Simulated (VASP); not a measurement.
Input:

```yaml
crystal:
  lattice:
    - [0.00000, 3.44760, 3.44760]
    - [3.44760, 0.00000, 3.44760]
    - [3.44760, 3.44760, 0.00000]
  atoms:
    - { symbol: Mg, position: [0.25000, 0.25000, 0.25000] }
    - { symbol: Mg, position: [0.75000, 0.75000, 0.75000] }
    - { symbol: Sn, position: [0.00000, 0.00000, 0.00000] }
```

Calculation: PBE GGA, VASP's PBE PAW potentials (set 64) (plane waves; VASP 6.6.1). Numerical set-up: 400 eV cut-off, 5×5×5 Γ-centred mesh, second-order Methfessel-Paxton smearing of 0.020 eV, potentials Mg Sn_d.

Q: Give the stress tensor in GPa (positive for a compressed cell).

A: 
```
-1.37   0.00   0.00
 0.00  -1.37   0.00
 0.00   0.00  -1.37
```
The pressure is its mean diagonal, -1.37 GPa.

The compound is Mg2Sn in the antifluorite structure. The cell was not relaxed at this level. The k-mesh is coarse (spacing up to 0.32 per Å, 2π included), so the numbers may not be converged in it. The run is one of a series of settings (ISMEAR = 2, SIGMA = 0.02 against the base run), some of them coarse on purpose.
